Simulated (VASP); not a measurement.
# LaP (Pm-3m) in VASP: notebook

LaP is run at these levels: PBE; tasks: single point.

Everything below comes from runs of VASP 6.6.1. Logs are shortened: lines on timing, memory, paths and dates and some standing lists are left out, and cuts for length are marked.

## Step 1: The cell of the first run

Symmetry: Pm-3m, No. 221, cubic system. The conventional cell has a = 3.690 Å, b = 3.690 Å, c = 3.690 Å, α = 90.00°, β = 90.00°, γ = 90.00°. La (site symmetry m-3m) has 8 P at 3.20 Å and 6 La at 3.69 Å within 4.2 Å. P (site symmetry m-3m) has 8 La at 3.20 Å and 6 P at 3.69 Å within 4.2 Å.

## Step 2: Single point, PBE (25.12 Å³/atom)

File INCAR:

```
PREC     = Accurate       # precision mode
ENCUT    = 500            # plane-wave cutoff, eV
EDIFF    = 1E-6           # SCF threshold, eV
ISMEAR   = 0              # smearing method
SIGMA    = 0.05           # smearing width, eV
LREAL    = False          # projectors in reciprocal space
LASPH    = True           # aspherical terms in the spheres
NELM     = 200            # most SCF steps
ALGO     = Normal         # electronic algorithm
ISIF     = 2              # what is computed and relaxed
LWAVE    = False          # write WAVECAR
LCHARG   = False          # write CHGCAR
GGA      = PE             # functional
NBANDS   = 15             # bands
GGA_COMPAT= False        
LMAXMIX  = 6              # l up to which the mixer works
```

File KPOINTS:

```
Automatic mesh
0
Gamma
  10 10 10
```

File POSCAR:

```
LaP
1.0
    3.6899484223      0.0000000000      0.0000000000
    0.0000000000      3.6899484223      0.0000000000
    0.0000000000      0.0000000000      3.6899484223
La P
1 1
Direct
    0.0000000000      0.0000000000      0.0000000000
    0.5000000000      0.5000000000      0.5000000000
```

Potentials or basis: VASP PAW PBE potentials, release 64 (La, P).

Run with:

```sh
> cat potpaw_PBE.64/La/POTCAR potpaw_PBE.64/P/POTCAR > POTCAR
> mpirun -np 1 vasp_std > vasp.out
```

OUTCAR:

```text
PREC = Accurate
   ENCUT = 500
   EDIFF = 1E-6
   ISMEAR = 0
   LREAL = False
   LASPH = True
   NELM = 200
   ISIF = 2
   GGA = PE

 ion  position               nearest neighbor table
   1  0.000  0.000  0.000-   2 3.20   2 3.20   2 3.20   2 3.20   2 3.20   2 3.20   2 3.20   2 3.20

   2  0.500  0.500  0.500-   1 3.20   1 3.20   1 3.20   1 3.20   1 3.20   1 3.20   1 3.20   1 3.20

  LATTYP: Found a simple cubic cell.
 ALAT       =     3.6899484223

  Lattice vectors:

 A1 = (   3.6899484223,   0.0000000000,   0.0000000000)
 A2 = (   0.0000000000,   3.6899484223,   0.0000000000)
 A3 = (   0.0000000000,   0.0000000000,   3.6899484223)

Analysis of symmetry for initial positions (statically):
=====================================================================
 Subroutine PRICEL returns:
 Original cell was already a primitive cell.

 Routine SETGRP: Setting up the symmetry group for a
 simple cubic supercell.

 Subroutine GETGRP returns: Found 48 space group operations
 (whereof 48 operations were pure point group operations)
 out of a pool of 48 trial point group operations.

The static configuration has the point symmetry O_h .

Analysis of symmetry for dynamics (positions and initial velocities):
=====================================================================
 Subroutine PRICEL returns:
 Original cell was already a primitive cell.

 Routine SETGRP: Setting up the symmetry group for a
 simple cubic supercell.

 Subroutine GETGRP returns: Found 48 space group operations
 (whereof 48 operations were pure point group operations)
 out of a pool of 48 trial point group operations.

The dynamic configuration has the point symmetry O_h .

 Subroutine INISYM returns: Found 48 space group operations
 (whereof 48 operations are pure point group operations),
 and found     1 'primitive' translations

----------------------------------------------------------------------------------------

                                     Primitive cell

  volume of cell :      50.2413

  direct lattice vectors                    reciprocal lattice vectors
     3.689948422  0.000000000  0.000000000     0.271006498  0.000000000  0.000000000
     0.000000000  3.689948422  0.000000000     0.000000000  0.271006498  0.000000000
     0.000000000  0.000000000  3.689948422     0.000000000  0.000000000  0.271006498

  length of vectors
     3.689948422  3.689948422  3.689948422     0.271006498  0.271006498  0.271006498

  position of ions in fractional coordinates (direct lattice)
     0.000000000  0.000000000  0.000000000
     0.500000000  0.500000000  0.500000000

  ion indices of the primitive-cell ions
[... 89 lines left out ...]
   EFERMI =   0.00;   METHOD = LEGACY
   ISMEAR =     0;   SIGMA  =   0.05  broadening in eV -4-tet -1-fermi 0-gaus
   EFERMI_NEDOS =   21; number of points for ismear=-14 and -15
   IALGO  =     38    algorithm
   IMIX   =      4    mixing-type and parameters
     AMIX     =   0.40;   BMIX     =  1.00
     AMIX_MAG =   1.60;   BMIX_MAG =  1.00
  volume/ion in A,a.u.               =      25.12       169.52
  Fermi-wavevector in a.u.,A,eV,Ry     =   1.117964  2.112646 17.005157  1.249844
  Thomas-Fermi vector in A             =   2.254591
   LORBIT       =      0    0 simple, 1 ext, 2 COOP (PROOUT), +10 PAW based schemes
   GGA     = PE    functional components
   LHFCALC =     F    Hartree Fock is set to
   AEXX    =    0.0000 exact exchange contribution
   IVDW    =     0    specifies the selected vdW correction
   LEPSILON=     F    determine dielectric tensor
   LRPA    =     F    only Hartree local field effects (RPA)
 non-spin polarized calculation
 Gauss-broadening in eV      SIGMA  =   0.05
  energy-cutoff  :      500.00
  volume of cell :       50.24
 maximum number of plane-waves:      1328
 NGX is ok and might be reduce to    28
   NGX = 13   NGY = 13   NGZ = 13

 number of electron      16.0000000 magnetization

 Free energy of the ion-electron system (eV)
  ---------------------------------------------------
  ext. energy  EPLUGINS =         0.00000000
  ---------------------------------------------------
  free energy    TOTEN  =       -12.67265371 eV

  energy without entropy =      -12.67171445  energy(sigma->0) =      -12.67218408

 E-fermi :   8.0840     XC(G=0): -10.1822

 val. band max:        8.0774256991   @ k =   0.4000   0.4000   0.0000
 cond. band min:       8.1081183927   @ k =   0.1000   0.0000   0.0000
 fundamental gap:      0.0306926936
 Fermi energy:         8.0839570779

 k-point     1 :       0.0000    0.0000    0.0000
  band No.  band energies     occupation
      1     -24.6124      2.00000
      2      -7.9515      2.00000
      3      -7.9515      2.00000
      4      -7.9515      2.00000
      5      -1.9054      2.00000
      6       7.3727      2.00000
      7       7.3727      2.00000
      8       8.2028      0.00078
      9       8.2028      0.00078
     10       8.2028      0.00078
     11      10.2560      0.00000
     12      10.2560      0.00000
     13      10.2560      0.00000
     14      10.5313      0.00000
[... 401 lines left out ...]
      2      -8.6161      2.00000
      3      -7.9824      2.00000
      4      -7.9597      2.00000
      5      -0.9252      2.00000
      6       5.3284      2.00000
      7       6.9410      2.00000
      8       7.5310      2.00000
      9       8.4886      0.00000
     10       9.7451      0.00000
     11      10.1067      0.00000
     12      10.1620      0.00000
     13      10.2925      0.00000
     14      10.3970      0.00000
     15      10.6347      0.00000

 [... further k-points ...]

------------------------ aborting loop because EDIFF is reached ----------------------------------------

  FORCE on cell =-STRESS in cart. coord.  units (eV):
  Direction    XX          YY          ZZ          XY          YZ          ZX
  --------------------------------------------------------------------------------------
  -------------------------------------------------------------------------------------
  Total       -0.8835550     -0.8835550     -0.8835550     -0.0000000     -0.0000000      0.0000000
  in kB      -28.1762566    -28.1762566    -28.1762566     -0.0000000     -0.0000000      0.0000000
  external PRESSURE =     -28.1762566 kB  Pullay stress =       0.0000000 kB

 VOLUME and BASIS-vectors are now :
 -----------------------------------------------------------------------------
  energy-cutoff  :      500.00
  volume of cell :       50.24
      direct lattice vectors                 reciprocal lattice vectors
     3.689948422  0.000000000  0.000000000     0.271006498  0.000000000  0.000000000
     0.000000000  3.689948422  0.000000000     0.000000000  0.271006498  0.000000000
     0.000000000  0.000000000  3.689948422     0.000000000  0.000000000  0.271006498

 POSITION                                       TOTAL-FORCE (eV/Angst)
 -----------------------------------------------------------------------------------
      0.00000      0.00000      0.00000         0.000000      0.000000      0.000000
      1.84497      1.84497      1.84497         0.000000      0.000000      0.000000
 -----------------------------------------------------------------------------------
    total drift:                               -0.000000      0.000000      0.000000

  FREE ENERGIE OF THE ION-ELECTRON SYSTEM (eV)
  ---------------------------------------------------
  free  energy   TOTEN  =       -12.6726537068 eV

  energy  without entropy=      -12.6717144453  energy(sigma->0) =      -12.67218408
```

stdout:

```text
POSCAR found type information on POSCAR LaP
 POSCAR found :  2 types and       2 ions
 scaLAPACK will be used
 LDA part: xc-table for (Slater+PW92), standard interpolation
 POSCAR, INCAR and KPOINTS ok, starting setup
 FFT: planning ... GRIDC
 FFT: planning ... GRID_SOFT
 FFT: planning ... GRID
 WAVECAR not read
 entering main loop
```

Run time: 20 s. Hardware: 1 thread of Intel Xeon 8481C, shared host; peak memory 0.2 GiB.

What came out:

```
Free energy            : -12.6727 eV
Pressure               : -2.8 GPa
Band gap on the k mesh : zero (bands 8 and 9 overlap by 0.35 eV)
```

Caveat: semilocal functionals underestimate gaps, and a narrow one can read as zero; spin-orbit coupling is left out, which moves the levels of the heavy elements.

## Step 3: Single point, PBE (23.19 Å³/atom)

This run uses another cell than the first one, of 23.19 Å³/atom.

File INCAR:

```
SYSTEM = LaP
ALGO = Normal
EDIFF = 1E-6
ENCUT = 500
GGA = PE
GGA_COMPAT = .FALSE.
ISIF = 2
ISMEAR = 0
LASPH = .TRUE.
LCHARG = .TRUE.
LELF = .TRUE.
LMAXMIX = 6
LREAL = .FALSE.
LVHAR = .TRUE.
LWAVE = .FALSE.
NBANDS = 15
NELM = 200
PREC = Accurate
SIGMA = 0.05
```

File KPOINTS:

```
k-points
0
G
  10 10 10
  0 0 0
```

File POSCAR:

```
LaP
1.0
    3.5927990476      0.0000000000      0.0000000000
    0.0000000000      3.5927990476      0.0000000000
    0.0000000000      0.0000000000      3.5927990476
La P
1 1
Direct
    0.0000000000      0.0000000000      0.0000000000
    0.5000000000      0.5000000000      0.5000000000
```

Potentials or basis: VASP PAW PBE potentials, release 64 (La, P).

Run with:

```sh
> cat potpaw_PBE.64/La/POTCAR potpaw_PBE.64/P/POTCAR > POTCAR
> mpirun -np 1 vasp_std > vasp.out
```

It took 41 s on 1 thread of Intel Xeon 8481C, shared host; peak memory 0.2 GiB.

The run converged. Its results:

```yaml
Free_energy: -12.6729 eV
Pressure: 3.1 GPa
Band_gap_on_the_k_mesh: zero (bands 8 and 9 overlap by 0.48 eV)
```

Levels at points of the mesh, in eV from the Fermi level:
```tsv
k point	band 6	band 7	band 8	band 9	band 10	band 11
(0.00, 0.00, 0.00)	-0.89	-0.89	0.21	0.21	0.21	2.44
(0.50, 0.00, 0.00)	-4.17	-0.95	-0.95	0.26	1.69	2.29
(0.50, 0.50, 0.00)	-1.79	-1.79	0.12	0.29	2.34	2.34
(0.50, 0.50, 0.50)	-4.12	-4.12	-4.12	2.48	2.48	2.48
```

Caveat: the cell stands under pressure; semilocal functionals underestimate gaps, and a narrow one can read as zero; spin-orbit coupling is left out, which moves the levels of the heavy elements.

The gap in the log of VASP goes by the Fermi energy; the results here count the filled bands.